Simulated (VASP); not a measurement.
All values below come from PBE GGA, VASP's PBE PAW potentials (set 64) (plane waves; VASP).

VASP input:

**POSCAR**
```
Rh, (111) planes slid
1
    2.6870060000     0.0000000000     0.0000000000
   -1.3435030000     2.3270150000     0.0000000000
   -1.3435030000    -0.7756720000    19.7453790000
Rh
9
Direct
  0.0000670000   0.0000330000   0.0001000000
  0.7408070000   0.3704040000   0.1112110000
  0.4815480000   0.7407740000   0.2223220000
  1.2222890000   0.1111440000   0.3334330000
  0.9630300000   0.4815150000   0.4445440000
  0.7037700000   0.8518850000   0.5556560000
  1.4445110000   0.2222560000   0.6667670000
  1.1852520000   0.5926260000   0.7778780000
  0.9259930000   0.9629960000   0.8889890000
```

### KPOINTS
```
Automatic mesh
0
Gamma
14 14 2
0 0 0
```

### INCAR
```
# general
SYSTEM  = Rh, (111) planes slid
PREC    = Normal
ENCUT   = 400
LREAL   = Auto
LASPH   = .TRUE.
SYMPREC = 1E-4

# electronic loop
EDIFF   = 1E-5
NELM    = 100
NELMIN  = 4
ALGO    = Normal
LMAXMIX = 4

# smearing
ISMEAR  = 1
SIGMA   = 0.1

# functional
GGA     = PE

# ions
IBRION  = 2
NSW     = 40
ISIF    = 2
EDIFFG  = -0.03

# output
LWAVE   = .TRUE.
LCHARG  = .FALSE.
```

POTCAR, in this order: Rh_pv (PBE.64 set). Program: vasp_std.

The run wrote:

### OSZICAR
```
...
DAV:  10    -0.645035414072E+02    0.56576E-02   -0.38971E-02 19015   0.122E+00    0.387E-01
DAV:  11    -0.645030729568E+02    0.46845E-03   -0.14830E-03 17764   0.239E-01    0.272E-01
DAV:  12    -0.645026298212E+02    0.44314E-03   -0.69899E-04 18449   0.171E-01    0.148E-01
DAV:  13    -0.645025715754E+02    0.58246E-04   -0.76481E-05 16772   0.476E-02    0.987E-02
DAV:  14    -0.645025224790E+02    0.49096E-04   -0.38015E-05 10440   0.512E-02    0.499E-02
DAV:  15    -0.645025155859E+02    0.68932E-05   -0.80348E-06  8907   0.150E-02
   2 F= -.64502516E+02 E0= -.64502559E+02  d E =-.144587E+00
       N       E                     dE             d eps       ncg     rms          rms(c)
DAV:   1    -0.632318925498E+02    0.12706E+01   -0.13795E+02 20654   0.104E+02    0.233E+00
DAV:   2    -0.647879057647E+02   -0.15560E+01   -0.15751E+01 17232   0.189E+01    0.261E+00
DAV:   3    -0.650249033452E+02   -0.23700E+00   -0.18952E+00 19988   0.874E+00    0.553E+00
DAV:   4    -0.648002924699E+02    0.22461E+00   -0.19861E+00 19293   0.710E+00    0.275E+00
DAV:   5    -0.647405479947E+02    0.59744E-01   -0.42517E-01 18532   0.410E+00    0.148E+00
DAV:   6    -0.647411455143E+02   -0.59752E-03   -0.86343E-02 18196   0.223E+00    0.144E+00
DAV:   7    -0.647276217317E+02    0.13524E-01   -0.40690E-02 17868   0.159E+00    0.650E-01
DAV:   8    -0.647263935071E+02    0.12282E-02   -0.21297E-02 17907   0.125E+00    0.498E-01
DAV:   9    -0.647244445297E+02    0.19490E-02   -0.59549E-03 18386   0.646E-01    0.137E-01
DAV:  10    -0.647243683325E+02    0.76197E-04   -0.53760E-04 17969   0.174E-01    0.482E-02
DAV:  11    -0.647243574039E+02    0.10929E-04   -0.51895E-05 14380   0.579E-02    0.211E-02
DAV:  12    -0.647243538523E+02    0.35515E-05   -0.17846E-05  8995   0.292E-02
   3 F= -.64724354E+02 E0= -.64723433E+02  d E =-.366426E+00
       N       E                     dE             d eps       ncg     rms          rms(c)
DAV:   1    -0.646411125370E+02    0.83245E-01   -0.13261E+01 20568   0.341E+01    0.719E-01
DAV:   2    -0.647563334139E+02   -0.11522E+00   -0.11867E+00 17190   0.582E+00    0.700E-01
DAV:   3    -0.647934101694E+02   -0.37077E-01   -0.23890E-01 20192   0.298E+00    0.205E+00
DAV:   4    -0.647576273341E+02    0.35783E-01   -0.16371E-01 19444   0.232E+00    0.682E-01
DAV:   5    -0.647551385813E+02    0.24888E-02   -0.25998E-02 18744   0.135E+00    0.500E-01
DAV:   6    -0.647557274394E+02   -0.58886E-03   -0.98421E-03 18074   0.801E-01    0.500E-01
DAV:   7    -0.647534747128E+02    0.22527E-02   -0.68396E-03 17984   0.738E-01    0.139E-01
DAV:   8    -0.647535055028E+02   -0.30790E-04   -0.86464E-04 18117   0.235E-01    0.122E-01
DAV:   9    -0.647533758765E+02    0.12963E-03   -0.39001E-04 17944   0.185E-01    0.424E-02
DAV:  10    -0.647533663011E+02    0.95754E-05   -0.41398E-05 11469   0.451E-02
   4 F= -.64753366E+02 E0= -.64752419E+02  d E =-.290124E-01
       N       E                     dE             d eps       ncg     rms          rms(c)
DAV:   1    -0.646718554642E+02    0.81520E-01   -0.10684E+01 20584   0.308E+01    0.643E-01
DAV:   2    -0.647643061598E+02   -0.92451E-01   -0.94985E-01 17199   0.521E+00    0.670E-01
DAV:   3    -0.647917294781E+02   -0.27423E-01   -0.18555E-01 20056   0.264E+00    0.177E+00
DAV:   4    -0.647656259501E+02    0.26104E-01   -0.13421E-01 19381   0.210E+00    0.661E-01
DAV:   5    -0.647628121393E+02    0.28138E-02   -0.24471E-02 18888   0.125E+00    0.434E-01
DAV:   6    -0.647632596029E+02   -0.44746E-03   -0.72251E-03 18016   0.697E-01    0.433E-01
DAV:   7    -0.647615956955E+02    0.16639E-02   -0.49794E-03 17963   0.641E-01    0.125E-01
DAV:   8    -0.647616202306E+02   -0.24535E-04   -0.72128E-04 18048   0.217E-01    0.111E-01
DAV:   9    -0.647615104535E+02    0.10978E-03   -0.32240E-04 17928   0.168E-01    0.350E-02
DAV:  10    -0.647615044010E+02    0.60525E-05   -0.30441E-05 10111   0.386E-02
   5 F= -.64761504E+02 E0= -.64760535E+02  d E =-.371505E-01
       N       E                     dE             d eps       ncg     rms          rms(c)
DAV:   1    -0.646896917340E+02    0.71819E-01   -0.92711E+00 21051   0.296E+01    0.609E-01
DAV:   2    -0.647750954803E+02   -0.85404E-01   -0.87922E-01 17173   0.517E+00    0.585E-01
DAV:   3    -0.648127473583E+02   -0.37652E-01   -0.23205E-01 20219   0.296E+00    0.201E+00
DAV:   4    -0.647753301174E+02    0.37417E-01   -0.13093E-01 19743   0.206E+00    0.555E-01
DAV:   5    -0.647737355957E+02    0.15945E-02   -0.10828E-02 18574   0.836E-01    0.351E-01
DAV:   6    -0.647739312712E+02   -0.19568E-03   -0.46050E-03 18158   0.535E-01    0.359E-01
DAV:   7    -0.647728802839E+02    0.10510E-02   -0.29281E-03 18010   0.498E-01    0.120E-01
DAV:   8    -0.647728240108E+02    0.56273E-04   -0.31038E-04 18337   0.121E-01    0.570E-02
DAV:   9    -0.647728170194E+02    0.69914E-05   -0.11789E-04 15289   0.974E-02    0.458E-02
DAV:  10    -0.647728018525E+02    0.15167E-04   -0.40479E-05 10821   0.548E-02    0.165E-02
DAV:  11    -0.647728004686E+02    0.13839E-05   -0.69258E-06  8777   0.183E-02
   6 F= -.64772800E+02 E0= -.64771845E+02  d E =-.112961E-01
       N       E                     dE             d eps       ncg     rms          rms(c)
DAV:   1    -0.647489981351E+02    0.23804E-01   -0.28751E+00 21098   0.165E+01    0.338E-01
DAV:   2    -0.647751504964E+02   -0.26152E-01   -0.26908E-01 17173   0.286E+00    0.323E-01
DAV:   3    -0.647873526463E+02   -0.12202E-01   -0.76229E-02 20361   0.168E+00    0.114E+00
DAV:   4    -0.647750328307E+02    0.12320E-01   -0.42254E-02 19558   0.120E+00    0.271E-01
DAV:   5    -0.647747315140E+02    0.30132E-03   -0.27287E-03 18510   0.422E-01    0.194E-01
DAV:   6    -0.647747892323E+02   -0.57718E-04   -0.13902E-03 18273   0.298E-01    0.199E-01
DAV:   7    -0.647744731667E+02    0.31607E-03   -0.87593E-04 18041   0.270E-01    0.700E-02
DAV:   8    -0.647744612601E+02    0.11907E-04   -0.14271E-04 17767   0.898E-02    0.440E-02
DAV:   9    -0.647744460896E+02    0.15171E-04   -0.63635E-05 13098   0.745E-02    0.194E-02
DAV:  10    -0.647744441081E+02    0.19814E-05   -0.76609E-06  8786   0.202E-02
   7 F= -.64774444E+02 E0= -.64773500E+02  d E =-.129397E-01
       N       E                     dE             d eps       ncg     rms          rms(c)
DAV:   1    -0.647439747691E+02    0.30471E-01   -0.38442E+00 21010   0.189E+01    0.404E-01
DAV:   2    -0.647783832542E+02   -0.34408E-01   -0.35810E-01 17173   0.328E+00    0.254E-01
DAV:   3    -0.647879894398E+02   -0.96062E-02   -0.48744E-02 20538   0.136E+00    0.101E+00
DAV:   4    -0.647784408243E+02    0.95486E-02   -0.31622E-02 19526   0.104E+00    0.202E-01
DAV:   5    -0.647792231457E+02   -0.78232E-03   -0.44763E-03 18526   0.540E-01    0.361E-01
DAV:   6    -0.647783700805E+02    0.85307E-03   -0.28833E-03 18126   0.393E-01    0.141E-01
DAV:   7    -0.647782241189E+02    0.14596E-03   -0.76892E-04 18003   0.249E-01    0.793E-02
DAV:   8    -0.647781910554E+02    0.33064E-04   -0.90231E-05 16820   0.767E-02    0.297E-02
DAV:   9    -0.647781910771E+02   -0.21751E-07   -0.33784E-05 10648   0.504E-02
   8 F= -.64778191E+02 E0= -.64777180E+02  d E =-.374697E-02
       N       E                     dE             d eps       ncg     rms          rms(c)
DAV:   1    -0.647761355279E+02    0.20555E-02   -0.25064E-01 21026   0.484E+00    0.106E-01
DAV:   2    -0.647784521869E+02   -0.23167E-02   -0.23543E-02 17304   0.850E-01    0.114E-01
DAV:   3    -0.647794656286E+02   -0.10134E-02   -0.75389E-03 21209   0.523E-01    0.339E-01
DAV:   4    -0.647783814765E+02    0.10842E-02   -0.35401E-03 19713   0.344E-01    0.653E-02
DAV:   5    -0.647784169531E+02   -0.35477E-04   -0.32603E-04 18524   0.144E-01    0.919E-02
DAV:   6    -0.647783639135E+02    0.53040E-04   -0.16962E-04 15348   0.986E-02    0.358E-02
DAV:   7    -0.647783554721E+02    0.84414E-05   -0.40458E-05 11755   0.583E-02
   9 F= -.64778355E+02 E0= -.64777322E+02  d E =-.391136E-02
```

### OUTCAR
```
------------------------ aborting loop because EDIFF is reached ----------------------------------------
  FORCE on cell =-STRESS in cart. coord.  units (eV):
  Direction    XX          YY          ZZ          XY          YZ          ZX
  --------------------------------------------------------------------------------------
  Total        4.7167508      4.7167490      9.2142584      0.0000000     -0.0000002      0.0000000
  in kB       61.2096958     61.2096718    119.5742534      0.0000000     -0.0000020      0.0000000
  external PRESSURE =      80.6645404 kB  Pullay stress =       0.0000000 kB
  volume of cell :      123.46
      direct lattice vectors                 reciprocal lattice vectors
     2.687006000  0.000000000  0.000000000     0.372161432  0.214867545  0.033763178
    -1.343503000  2.327015000  0.000000000     0.000000000  0.429735090  0.016881594
    -1.343503000 -0.775672000 19.745379000     0.000000000  0.000000000  0.050644761
 POSITION                                       TOTAL-FORCE (eV/Angst)
 -----------------------------------------------------------------------------------
      0.00000     -0.00000      0.12541        -0.000000     -0.000000      0.019187
      1.34350      0.77567      2.26904        -0.000000      0.000000     -0.016644
     -0.00000      1.55134      4.44429         0.000000      0.000000     -0.001695
      0.00000     -0.00000      6.60668         0.000000     -0.000000      0.012888
      1.34350      0.77567      8.77769         0.000000     -0.000000      0.000000
     -0.00000      1.55134     10.94872        -0.000000      0.000000     -0.012888
     -0.00000      0.00000     13.11111        -0.000000     -0.000000      0.001695
     -1.34350      0.77567     15.28636        -0.000000     -0.000000      0.016644
      0.00000      1.55134     17.42999        -0.000000      0.000000     -0.019187
 -----------------------------------------------------------------------------------
    total drift:                               -0.001402      0.000770      0.010619
  FREE ENERGIE OF THE ION-ELECTRON SYSTEM (eV)
  ---------------------------------------------------
  free  energy   TOTEN  =       -64.7783554721 eV

  energy  without entropy=      -64.7752541708  energy(sigma->0) =      -64.77732170

 reached required accuracy - stopping structural energy minimisation
```
(Selected blocks of OUTCAR.)

CONTCAR:
```
Rh, (111) planes slid
   1.00000000000000
     2.6870059999999998    0.0000000000000000    0.0000000000000000
    -1.3435029999999999    2.3270149999999998    0.0000000000000000
    -1.3435029999999999   -0.7756720000000000   19.7453789999999998
  Rh
     9
Direct
     0.0042346789521474    0.0021168394760750    0.0063515184282224
     0.7432761860756749    0.3716385930378397    0.1149147791135147
     0.4833866251417822    0.7416933125708945    0.2250799377126768
     0.2230626919715501    0.1115308459857763    0.3345935379573192
     0.9630300000000034    0.4815150000000017    0.4445440000000005
     0.7029963080284523    0.8514981540142295    0.5544954620426791
     0.4426723748582129    0.2213366874291087    0.6640090622873216
     0.1827828139243201    0.5913914069621636    0.7741742208864837
     0.9218253210478522    0.9609121605239238    0.8827374815717833
```

**OUTCAR**
```
 val. band max:       11.9387110050   @ k =  -0.2857   0.3571  -0.0000

 cond. band min:      11.9403680513   @ k =  -0.2143   0.2857   0.5000


 Fermi energy:        11.9402735355

 k-point     1 :       0.0000    0.0000    0.0000
  band No.  band energies     occupation
      1     -35.2201      2.00000
      2     -35.2102      2.00000
      3     -35.0478      2.00000
      4     -35.0298      2.00000
      5     -34.7700      2.00000
      6     -34.7603      2.00000
      7     -34.5600      2.00000
      8     -34.5600      2.00000
      9     -34.5478      2.00000
     10     -34.5476      2.00000
     11     -34.5476      2.00000
     12     -34.5250      2.00000
     13     -34.5250      2.00000
     14     -34.5095      2.00000
     15     -34.5095      2.00000
     16     -34.5020      2.00000
     17     -34.4833      2.00000
     18     -34.4833      2.00000
     19     -34.4669      2.00000
     20     -34.4669      2.00000
     21     -34.4550      2.00000
     22     -34.4550      2.00000
     23     -34.3676      2.00000
     24     -34.3631      2.00000
     25     -34.3631      2.00000
     26     -34.3197      2.00000
     27     -34.3197      2.00000
     28       3.9456      2.00000
     29       4.3728      2.00000
     30       4.5520      2.00000
     31       5.4886      2.00000
     32       5.5724      2.00000
     33       5.7236      2.00000
     34       5.8289      2.00000
     35       5.8435      2.00000
     36       6.3559      2.00000
     37       7.7097      2.00000
     38       8.6010      2.00000
     39       8.6471      2.00000
     40       8.7364      2.00000
     41       8.7364      2.00000
     42       8.8043      2.00000
     43       8.8043      2.00000
     44       8.8254      2.00000
     45       8.8254      2.00000
     46       8.8441      2.00000
     47       8.9225      2.00000
     48       8.9225      2.00000
     49       8.9532      2.00000
     50       8.9532      2.00000
     51       8.9562      2.00000
...
```

The cell is a supercell, built from Rh (fcc), with the (111) planes slid so that atoms sit directly atop one another across the cell boundary. Symmetry holds this unfavourable stacking and the cell is kept fixed, so only the spacings between planes relax and stress remains.
